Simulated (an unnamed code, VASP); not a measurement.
## One calculation of RbSeN, two programs

```
N Se Rb
1.0
     4.44341    0.00000    0.00000
     0.00000    4.44341    0.00000
     0.00000    0.00000    7.28683
N Se Rb
2 2 2
Direct
  0.00000 0.00000 0.00000
  0.50000 0.50000 0.00000
  0.00000 0.50000 0.17980
  0.50000 0.00000 0.82020
  0.00000 0.50000 0.65760
  0.50000 0.00000 0.34240
```

The cell was built by a generator and needn't be a form met in nature.

Alike in both runs: task single point; functional PBE; k mesh 4 × 4 × 3; no spin polarisation.

|  | VASP | unnamed code |
| --- | --- | --- |
| version | VASP 6.6.1 | unnamed code |
| potentials or method | VASP PAW PBE potentials, release 64 (N, Se, Rb_sv) | PAW plane waves |
| plane-wave cutoff (eV) | 520 | 420 |
| occupations | fermi-dirac, width 0.1 eV | fermi-dirac |
| valence electrons in the cell | 40 | 60 |

|  | VASP | unnamed code | unnamed code less VASP |
| --- | --- | --- | --- |
| gap on the k mesh at the Fermi level (eV) | none | none | - |
| pressure (GPa) | -2.3 | -2.4 | -0.03 |
| largest component of the traceless stress (GPa) | 6.32 | 6.32 | +0.004 |
| rms of the force components (eV/Å) | 1.012 | 1.012 | -0.0006 |

Atom by atom the forces differ by 0.001 eV/Å (rms over components). A gap of «none» marks a metal or a gap that the smearing closes. The two sets of potentials don't hold the same shells in valence.

Caveats: forces of over 1 eV/Å show positions far from the minimum, so gaps and moduli don't describe the material at rest.
